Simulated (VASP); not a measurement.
# YS (Pm-3m) in VASP: a series of runs

The runs below take YS through single point, with PBEsol.

Everything below comes from runs of VASP 6.6.1. Logs are shortened: lines on timing, memory, paths and dates and some standing lists are left out, and cuts for length are marked.

## Step 1: The cell of the first run

It takes space group Pm-3m (No. 221, cubic). The conventional cell has a = 3.295 Å, b = 3.295 Å, c = 3.295 Å, α = 90.00°, β = 90.00°, γ = 90.00°. Y (site symmetry m-3m) has 8 S at 2.85 Å and 6 Y at 3.29 Å within 3.8 Å. S (site symmetry m-3m) has 8 Y at 2.85 Å and 6 S at 3.29 Å within 3.8 Å.

## Step 2: Single point, PBEsol

INCAR reads:

```
SYSTEM = YS
PREC     = Accurate       ! precision mode
ENCUT    = 500            ! plane-wave cutoff, eV
EDIFF    = 1E-6           ! SCF threshold, eV
ISMEAR   = 0              ! smearing method
SIGMA    = 0.05           ! smearing width, eV
LREAL    = .False.        ! projectors in reciprocal space
LASPH    = .True.         ! aspherical terms in the spheres
NELM     = 120            ! most SCF steps
ALGO     = Normal         ! electronic algorithm
ISIF     = 2              ! what is computed and relaxed
LWAVE    = .False.        ! write WAVECAR
LCHARG   = .False.        ! write CHGCAR
GGA      = PS             ! functional
NBANDS   = 16             ! bands
GGA_COMPAT= .False.
```

KPOINTS reads:

```
Automatic mesh
0
Gamma
  10 10 10
  0 0 0
```

POSCAR reads:

```
YS
1.0
    3.2947353993      0.0000000000      0.0000000000
    0.0000000000      3.2947353993      0.0000000000
    0.0000000000      0.0000000000      3.2947353993
Y S
1 1
Direct
    0.0000000000      0.0000000000      0.0000000000
    0.5000000000      0.5000000000      0.5000000000
```

Potentials or basis: VASP PAW PBE potentials, release 64 (Y_sv, S).

Command:

```console
$ cat potpaw_PBE.64/Y_sv/POTCAR potpaw_PBE.64/S/POTCAR > POTCAR
$ mpirun -np 1 vasp_std > vasp.out
```

OUTCAR:

```text
SYSTEM = YS
   PREC = Accurate
   ENCUT = 500
   EDIFF = 1E-6
   ISMEAR = 0
   LREAL = .False.
   LASPH = .True.
   NELM = 120
   ISIF = 2
   GGA = PS

 ion  position               nearest neighbor table
   1  0.000  0.000  0.000-   2 2.85   2 2.85   2 2.85   2 2.85   2 2.85   2 2.85   2 2.85   2 2.85

   2  0.500  0.500  0.500-   1 2.85   1 2.85   1 2.85   1 2.85   1 2.85   1 2.85   1 2.85   1 2.85

  LATTYP: Found a simple cubic cell.
 ALAT       =     3.2947353993

  Lattice vectors:

 A1 = (   3.2947353993,   0.0000000000,   0.0000000000)
 A2 = (   0.0000000000,   3.2947353993,   0.0000000000)
 A3 = (   0.0000000000,   0.0000000000,   3.2947353993)

Analysis of symmetry for initial positions (statically):
=====================================================================
 Subroutine PRICEL returns:
 Original cell was already a primitive cell.

 Routine SETGRP: Setting up the symmetry group for a
 simple cubic supercell.

 Subroutine GETGRP returns: Found 48 space group operations
 (whereof 48 operations were pure point group operations)
 out of a pool of 48 trial point group operations.

The static configuration has the point symmetry O_h .

Analysis of symmetry for dynamics (positions and initial velocities):
=====================================================================
 Subroutine PRICEL returns:
 Original cell was already a primitive cell.

 Routine SETGRP: Setting up the symmetry group for a
 simple cubic supercell.

 Subroutine GETGRP returns: Found 48 space group operations
 (whereof 48 operations were pure point group operations)
 out of a pool of 48 trial point group operations.

The dynamic configuration has the point symmetry O_h .

 Subroutine INISYM returns: Found 48 space group operations
 (whereof 48 operations are pure point group operations),
 and found     1 'primitive' translations

----------------------------------------------------------------------------------------

                                     Primitive cell

  volume of cell :      35.7653

  direct lattice vectors                    reciprocal lattice vectors
     3.294735399  0.000000000  0.000000000     0.303514510  0.000000000  0.000000000
     0.000000000  3.294735399  0.000000000     0.000000000  0.303514510  0.000000000
     0.000000000  0.000000000  3.294735399     0.000000000  0.000000000  0.303514510

  length of vectors
     3.294735399  3.294735399  3.294735399     0.303514510  0.303514510  0.303514510

  position of ions in fractional coordinates (direct lattice)
     0.000000000  0.000000000  0.000000000
     0.500000000  0.500000000  0.500000000

  ion indices of the primitive-cell ions
   primitive index   ion index
                 1           1
                 2           2

----------------------------------------------------------------------------------------

 KPOINTS: Automatic mesh

Automatic generation of k-mesh.
 Grid dimensions read from file:
 generate k-points for:   10   10   10

 Generating k-lattice:

  Cartesian coordinates                     Fractional coordinates (reciprocal lattice)
     0.030351451  0.000000000  0.000000000     0.100000000  0.000000000  0.000000000
     0.000000000  0.030351451  0.000000000     0.000000000  0.100000000  0.000000000
     0.000000000  0.000000000  0.030351451     0.000000000  0.000000000  0.100000000

  Length of vectors
     0.030351451  0.030351451  0.030351451

  Shift w.r.t. Gamma in fractional coordinates (k-lattice)
     0.000000000  0.000000000  0.000000000

 Subroutine IBZKPT returns following result:
 ===========================================

 Found     56 irreducible k-points:

 Following reciprocal coordinates:
            Coordinates               Weight
  0.000000  0.000000  0.000000      1.000000
  0.100000  0.000000  0.000000      6.000000
  0.200000  0.000000  0.000000      6.000000
  0.300000  0.000000  0.000000      6.000000
  0.400000  0.000000  0.000000      6.000000
  0.500000  0.000000  0.000000      3.000000
[... 16 lines left out ...]
  0.200000  0.100000  0.100000     24.000000
  0.300000  0.100000  0.100000     24.000000
 [... further k-points ...]
   k-points           NKPTS =     56   k-points in BZ     NKDIM =     56   number of bands    NBANDS=     16
   number of dos      NEDOS =    301   number of ions     NIONS =      2
   total plane-waves  NPLWV =  13824
   dimension x,y,z NGX =    24 NGY =   24 NGZ =   24
   dimension x,y,z NGXF=    48 NGYF=   48 NGZF=   48
   ions per type =               1   1
   NGX,Y,Z   is equivalent  to a cutoff of  12.11, 12.11, 12.11 a.u.
   NGXF,Y,Z  is equivalent  to a cutoff of  24.22, 24.22, 24.22 a.u.
 SYSTEM =  YS
   PREC   = accura    normal or accurate (medium, high low for compatibility)
   ISTART =      0    job   : 0-new  1-cont  2-samecut
   ICHARG =      2    charge: 1-file 2-atom 10-const
   ISPIN  =      1    spin polarized calculation?
   LNONCOLLINEAR =      F non collinear calculations
   LSORBIT =      F    spin-orbit coupling
   LASPH  =      T    aspherical Exc in radial PAW
   ENCUT  =  500.0 eV  36.75 Ry    6.06 a.u.   6.01  6.01  6.01*2*pi/ulx,y,z
   NELM   =    120;   NELMIN=  2; NELMDL= -5     # of ELM steps
   EDIFF  = 0.1E-05   stopping-criterion for ELM
   LREAL  =      F    real-space projection
   EDIFFG = 0.1E-04   stopping-criterion for IOM
   NSW    =      0    number of steps for IOM
   IBRION =     -1    ionic relax: 0-MD 1-quasi-New 2-CG
   NFREE  =      0    steps in history (QN), initial steepest desc. (CG)
   ISIF   =      2    stress and relaxation
   ISYM   =      2    0-nonsym 1-usesym 2-fastsym
   POTIM  = 0.5000    time-step for ionic-motion
   TEBEG  =    0.0;   TEEND  =   0.0 temperature during run
   PSTRESS=    0.0 pullay stress
   NELECT =      17.0000    total number of electrons
   NUPDOWN=      -1.0000    fix difference up-down
   EMIN   =  10.00;   EMAX   =-10.00  energy-range for DOS
   EFERMI =   0.00;   METHOD = LEGACY
   ISMEAR =     0;   SIGMA  =   0.05  broadening in eV -4-tet -1-fermi 0-gaus
   EFERMI_NEDOS =   21; number of points for ismear=-14 and -15
   IALGO  =     38    algorithm
   IMIX   =      4    mixing-type and parameters
     AMIX     =   0.40;   BMIX     =  1.00
     AMIX_MAG =   1.60;   BMIX_MAG =  1.00
  volume/ion in A,a.u.               =      17.88       120.68
  Fermi-wavevector in a.u.,A,eV,Ry     =   1.277627  2.414364 22.209193  1.632330
  Thomas-Fermi vector in A             =   2.410215
   LORBIT       =      0    0 simple, 1 ext, 2 COOP (PROOUT), +10 PAW based schemes
   GGA     = PS    functional components
   LHFCALC =     F    Hartree Fock is set to
   AEXX    =    0.0000 exact exchange contribution
   IVDW    =     0    specifies the selected vdW correction
   LEPSILON=     F    determine dielectric tensor
   LRPA    =     F    only Hartree local field effects (RPA)
 non-spin polarized calculation
 Gauss-broadening in eV      SIGMA  =   0.05
  energy-cutoff  :      500.00
  volume of cell :       35.77
 maximum number of plane-waves:       934
   NGX = 13   NGY = 13   NGZ = 13

 number of electron      16.9999997 magnetization

 Free energy of the ion-electron system (eV)
  ---------------------------------------------------
  ext. energy  EPLUGINS =         0.00000000
  ---------------------------------------------------
  free energy    TOTEN  =       -14.72703457 eV

  energy without entropy =      -14.72463869  energy(sigma->0) =      -14.72583663

 E-fermi :   7.5863     XC(G=0): -11.4479

 val. band max:        7.5729802322   @ k =   0.2000   0.2000   0.1000
 cond. band min:       7.5952517371   @ k =   0.4000   0.3000   0.1000
 fundamental gap:      0.0222715049
 Fermi energy:         7.5862903757

 k-point     1 :       0.0000    0.0000    0.0000
  band No.  band energies     occupation
      1     -35.0830      2.00000
      2     -14.8770      2.00000
      3     -14.8770      2.00000
      4     -14.8770      2.00000
      5      -7.5224      2.00000
      6       5.1710      2.00000
[... 8 lines left out ...]
     15      17.3454      0.00000
     16      17.3454      0.00000

 k-point     2 :       0.1000    0.0000    0.0000
  band No.  band energies     occupation
      1     -35.0764      2.00000
      2     -14.9707      2.00000
      3     -14.8689      2.00000
      4     -14.8689      2.00000
      5      -7.3888      2.00000
      6       4.1532      2.00000
[... 8 lines left out ...]
     15      16.5406      0.00000
     16      17.6172      0.00000

 k-point     3 :       0.2000    0.0000    0.0000
  band No.  band energies     occupation
      1     -35.0589      2.00000
      2     -15.2054      2.00000
      3     -14.8476      2.00000
      4     -14.8476      2.00000
      5      -7.0297      2.00000
      6       2.7665      2.00000
[... 8 lines left out ...]
     15      15.0210      0.00000
     16      18.4207      0.00000

 k-point     4 :       0.3000    0.0000    0.0000
  band No.  band energies     occupation
      1     -35.0371      2.00000
      2     -15.4771      2.00000
      3     -14.8211      2.00000
      4     -14.8211      2.00000
      5      -6.5522      2.00000
      6       1.4835      2.00000
[... 8 lines left out ...]
     15      13.5530      0.00000
     16      17.7627      0.00000
[... 324 lines left out ...]
 k-point    22 :       0.1000    0.1000    0.1000
  band No.  band energies     occupation
      1     -35.0632      2.00000
      2     -14.9860      2.00000
      3     -14.9336      2.00000
      4     -14.9336      2.00000
      5      -7.1526      2.00000
      6       4.0745      2.00000
[... 8 lines left out ...]
     15      16.8141      0.00000
     16      16.8141      0.00000

 k-point    23 :       0.2000    0.1000    0.1000
  band No.  band energies     occupation
      1     -35.0459      2.00000
      2     -15.1837      2.00000
      3     -14.9342      2.00000
      4     -14.9109      2.00000
      5      -6.8498      2.00000
      6       2.8542      2.00000
[... 8 lines left out ...]
     15      15.6864      0.00000
     16      17.7034      0.00000

 k-point    24 :       0.3000    0.1000    0.1000
  band No.  band energies     occupation
      1     -35.0244      2.00000
      2     -15.4440      2.00000
      3     -14.9028      2.00000
      4     -14.8826      2.00000
      5      -6.4536      2.00000
      6       1.6720      2.00000
[... 8 lines left out ...]
     15      14.5178      0.00000
     16      17.2703      0.00000

 [... further k-points ...]

------------------------ aborting loop because EDIFF is reached ----------------------------------------

  FORCE on cell =-STRESS in cart. coord.  units (eV):
  Direction    XX          YY          ZZ          XY          YZ          ZX
  --------------------------------------------------------------------------------------
  -------------------------------------------------------------------------------------
  Total        1.4455245      1.4455245      1.4455245      0.0000000      0.0000000     -0.0000000
  in kB       64.7551645     64.7551645     64.7551645      0.0000000      0.0000000     -0.0000000
  external PRESSURE =      64.7551645 kB  Pullay stress =       0.0000000 kB

 VOLUME and BASIS-vectors are now :
 -----------------------------------------------------------------------------
  energy-cutoff  :      500.00
  volume of cell :       35.77
      direct lattice vectors                 reciprocal lattice vectors
     3.294735399  0.000000000  0.000000000     0.303514510  0.000000000  0.000000000
     0.000000000  3.294735399  0.000000000     0.000000000  0.303514510  0.000000000
     0.000000000  0.000000000  3.294735399     0.000000000  0.000000000  0.303514510

 POSITION                                       TOTAL-FORCE (eV/Angst)
 -----------------------------------------------------------------------------------
      0.00000      0.00000      0.00000         0.000000      0.000000      0.000000
      1.64737      1.64737      1.64737         0.000000      0.000000      0.000000
 -----------------------------------------------------------------------------------
    total drift:                                0.000000      0.000000     -0.000000

  FREE ENERGIE OF THE ION-ELECTRON SYSTEM (eV)
  ---------------------------------------------------
  free  energy   TOTEN  =       -14.7270345676 eV

  energy  without entropy=      -14.7246386905  energy(sigma->0) =      -14.72583663
```

Run time: 40 s. Hardware: 1 thread of Intel Xeon 8259CL, shared host; peak memory 0.17 GiB.

What came out:

```yaml
Free_energy: -14.7270 eV
Pressure: 6.5 GPa
```

Levels at points of the mesh, in eV from the Fermi level:
| k point | band 7 | band 8 | band 9 | band 10 | band 11 | band 12 |
| --- | --- | --- | --- | --- | --- | --- |
| (0.00, 0.00, 0.00) | -2.42 | -2.42 | -1.81 | -1.81 | 2.89 | 4.13 |
| (0.50, 0.00, 0.00) | -3.28 | -3.28 | -0.37 | 4.44 | 4.83 | 4.93 |
| (0.50, 0.50, 0.00) | -5.18 | -1.78 | -1.29 | 1.62 | 1.62 | 1.82 |
| (0.50, 0.50, 0.50) | -6.65 | -6.65 | 4.32 | 4.32 | 4.32 | 6.76 |

Caveat: the PAW data sets were made with another functional, which shifts forces and pressure a little.

(Part 1 of 2 ends here.)
